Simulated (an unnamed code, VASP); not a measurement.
## KVB3 in VASP and in the unnamed code

INCAR

```
SYSTEM = KVB3
PREC = Accurate ; ENCUT = 520
EDIFF = 1E-6 ; ISMEAR = -1
SIGMA = 0.1 ; LREAL = .FALSE.
LASPH = .TRUE. ; NELM = 80
ALGO = Fast ; ISIF = 2
LWAVE = .FALSE. ; LCHARG = .FALSE.
GGA = PE ; NBANDS = 24
```

File KPOINTS:

```
regular mesh
0
G
  5 5 5
  0 0 0
```

POSCAR

```
KVB3
1.0
    3.9334650000      0.0000000000      0.0000000000
    0.0000000000      3.9334650000      0.0000000000
    0.0000000000      0.0000000000      3.9334650000
V B K
1 3 1
Direct
    0.5000000000      0.5000000000      0.5000000000
    0.5000000000      0.5000000000      0.0000000000
    0.0000000000      0.5000000000      0.5000000000
    0.5000000000      0.0000000000      0.5000000000
    0.0000000000      0.0000000000      0.0000000000
```

Input for the unnamed code:

```yaml
crystal:
  lattice:
    - [3.933465, 0.0, 0.0]
    - [0.0, 3.933465, 0.0]
    - [0.0, 0.0, 3.933465]
  atoms:
    - { symbol: V, position: [0.5, 0.5, 0.5] }
    - { symbol: B, position: [0.5, 0.5, 0.0] }
    - { symbol: B, position: [0.0, 0.5, 0.5] }
    - { symbol: B, position: [0.5, 0.0, 0.5] }
    - { symbol: K, position: [0.0, 0.0, 0.0] }
  symmetry: { tolerance: 0.0003 }
kpoints:
  mp_grid: { grid: [5, 5, 5], shift: [0, 0, 0] }
magnetization:
  spin_polarized: false
scf:
  occupations: { method: fermi_dirac }
hamiltonian:
  pseudopotentials: { kind: paw }
  xc: pbe
basis:
  ecutwfc: "550 eV"
output:
  forces: true
  stress: true
  eigenvalues: true
```

The cell was built by a generator and needn't be a form met in nature.

Alike in both runs: task single point; functional PBE; k mesh 5 × 5 × 5; no spin polarisation.

|  | VASP | unnamed code |
| --- | --- | --- |
| version | VASP 6.6.1 | unnamed code |
| potentials or method | VASP PAW PBE potentials, release 64 (V_sv, B, K_sv) | PAW plane waves |
| plane-wave cutoff (eV) | 520 | 550 |
| occupations | fermi-dirac, width 0.1 eV | fermi-dirac |
| valence electrons in the cell | 31 | 31 |

```tsv
	VASP	unnamed code	unnamed code less VASP
gap on the k mesh at the Fermi level (eV)	none	none	-
pressure (GPa)	27.0	26.6	-0.41
```

A gap of «none» marks a metal or a gap that the smearing closes.

Caveats: so large a pressure means that the cell lies far from this level's equilibrium, or that cutoff or potentials fall short (VASP).
